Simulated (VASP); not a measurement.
Calculation: PBE GGA, VASP's PBE PAW potentials (set 64) (plane waves; VASP).

The input files of a VASP run:

File POSCAR:
```
BN
1
    0.0000000000     1.7830710000     1.7830710000
    1.7830710000     0.0000000000     1.7830710000
    1.7830710000     1.7830710000     0.0000000000
B N
1 1
Direct
  0.0000000000   0.0000000000   0.0000000000
  0.2500000000   0.2500000000   0.2500000000
```

File KPOINTS:
```
Automatic
0
gamma
4 4 4
0 0 0
```

### INCAR
```
! general
SYSTEM  = BN
PREC    = Normal
ENCUT   = 500
LREAL   = .False.
LASPH   = .True.
NBANDS  = 160

! electronic loop
EDIFF   = 1E-8
NELM    = 1
ALGO    = Exact

! smearing
ISMEAR  = 0
SIGMA   = 0.01

! functional
GGA     = PE

! output
LWAVE   = .True.
LCHARG  = .False.

! other
LOPTICS = .True.
```

POTCAR, in this order: B_GW N_GW_new (PBE.64 set). Program: vasp_std. Read from the step before: WAVECAR.

The resulting files:

OSZICAR:
```
       N       E                     dE             d eps       ncg     rms          rms(c)
DIA:   1    -0.173451357556E+02   -0.17345E+02    0.00000E+00     0   0.000E+00
   1 F= -.17345136E+02 E0= -.17345136E+02  d E =0.000000E+00
 imaginary and real dielectric function
```

### OUTCAR
```


 plasma frequency squared (from intraband transitions) (eV^2)
  --------------------------------------------------------------------------------------
       0.000       0.000       0.000
       0.000       0.000       0.000
       0.000       0.000       0.000

 plasma frequency squared (from interband transitions, int dw w eps(2)(w)) (eV^2)
  --------------------------------------------------------------------------------------
    1035.601       0.000      -0.000      -0.000      -0.000      -0.000
      -0.000       0.000    1035.601       0.000      -0.000      -0.000
      -0.000       0.000      -0.000       0.000    1035.601       0.000
```
(Selected blocks of OUTCAR.)

### OUTCAR
```
 val. band max:        9.3011994503   @ k =   0.0000   0.0000   0.0000

 cond. band min:      13.7783283954   @ k =   0.5000   0.5000   0.0000



 k-point     1 :       0.0000    0.0000    0.0000
  band No.  band energies     occupation
      1     -11.4184      2.00000
      2       9.3009      2.00000
      3       9.3012      2.00000
      4       9.3012      2.00000
      5      18.2867      0.00000
      6      18.2867      0.00000
      7      18.2867      0.00000
      8      20.3181      0.00000
      9      34.8075      0.00000
     10      37.5391      0.00000
     11      37.5391      0.00000
     12      38.1759      0.00000
     13      38.1759      0.00000
     14      38.1759      0.00000
     15      45.8370      0.00000
     16      57.6895      0.00000
     17      57.6897      0.00000
     18      57.6897      0.00000
     19      78.6563      0.00000
     20      78.6563      0.00000
     21      78.6563      0.00000
     22      82.8893      0.00000
     23      82.8893      0.00000
     24      85.3238      0.00000
     25      85.3238      0.00000
     26      85.3238      0.00000
     27      90.5531      0.00000
     28      90.5533      0.00000
     29      90.5533      0.00000
     30      97.6767      0.00000
     31     110.1565      0.00000
     32     110.1565      0.00000
     33     110.1565      0.00000
     34     113.9686      0.00000
     35     113.9686      0.00000
     36     115.9192      0.00000
     37     115.9192      0.00000
     38     115.9192      0.00000
     39     118.5392      0.00000
     40     118.5392      0.00000
     41     120.2418      0.00000
     42     120.2418      0.00000
     43     120.2418      0.00000
     44     121.2386      0.00000
     45     121.2386      0.00000
     46     121.2387      0.00000
     47     122.4173      0.00000
     48     122.4173      0.00000
     49     122.4173      0.00000
     50     122.5235      0.00000
     51     130.2855      0.00000
     52     131.7250      0.00000
...
```

This step starts from the orbitals of the step before and does a single exact diagonalisation, which serves to give the many empty bands.

The compound is BN in the zinc blende structure. This cell is one point of a volume scan, at 0.96 of the reference volume. The k-mesh is coarse (spacing up to 0.76 per Å, 2π included), so the numbers may not be converged in it.
